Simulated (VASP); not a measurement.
OSZICAR of a VASP run on Al2Au:

**OSZICAR**
```
       N       E                     dE             d eps       ncg     rms          rms(c)
DAV:   1     0.327841136647E+03    0.32784E+03   -0.19265E+04   574   0.850E+02
DAV:   2    -0.182347494812E+02   -0.34608E+03   -0.33112E+03   762   0.198E+02
DAV:   3    -0.447777130711E+02   -0.26543E+02   -0.26021E+02   683   0.561E+01
DAV:   4    -0.455662607016E+02   -0.78855E+00   -0.78583E+00   740   0.104E+01
DAV:   5    -0.455941111920E+02   -0.27850E-01   -0.27835E-01   787   0.191E+00    0.175E+01
DAV:   6    -0.415834999850E+02    0.40106E+01   -0.37585E+01   664   0.340E+01    0.892E+00
DAV:   7    -0.433285805494E+02   -0.17451E+01   -0.25966E+01   741   0.301E+01    0.796E+00
DAV:   8    -0.412997061944E+02    0.20289E+01   -0.32855E+01   790   0.200E+01    0.454E+00
DAV:   9    -0.407572272925E+02    0.54248E+00   -0.22141E+00   700   0.805E+00    0.114E+00
DAV:  10    -0.407575896230E+02   -0.36233E-03   -0.21568E-01   691   0.228E+00    0.850E-01
DAV:  11    -0.407552196846E+02    0.23699E-02   -0.22531E-02   764   0.654E-01    0.646E-01
DAV:  12    -0.407558171718E+02   -0.59749E-03   -0.18830E-02   716   0.841E-01    0.290E-01
DAV:  13    -0.407538710155E+02    0.19462E-02   -0.17673E-02   674   0.829E-01    0.148E-01
DAV:  14    -0.407530230324E+02    0.84798E-03   -0.37370E-03   668   0.323E-01    0.640E-02
DAV:  15    -0.407527502971E+02    0.27274E-03   -0.46816E-04   724   0.833E-02    0.473E-02
DAV:  16    -0.407525612545E+02    0.18904E-03   -0.11517E-04   700   0.446E-02    0.250E-02
DAV:  17    -0.407524278545E+02    0.13340E-03   -0.10042E-04   684   0.305E-02    0.220E-02
DAV:  18    -0.407524286523E+02   -0.79783E-06   -0.59484E-06   532   0.138E-02
   1 F= -.40752429E+02 E0= -.40729923E+02  d E =-.450115E-01
```

Question: Which electronic solver shows in the log?

Answer: It is blocked Davidson (ALGO = Normal, or the opening steps of other solvers). The INCAR had ALGO = Normal.

Question: Can the final energy be trusted as converged?

Answer: Only as far as the electronic loop goes: that converged, which doesn't show that the energy is converged with the k-mesh (4×3×1 here) or the cutoff (300 eV). The run stopped with EDIFF = 1E-6, NELM = 100 (revPBE GGA, plane waves, VASP's PBE PAW potentials (set 64)).  The cell holds a wide vacuum, so values per volume refer to the whole cell.

The cell is a sheet with vacuum, built from a generated structure.
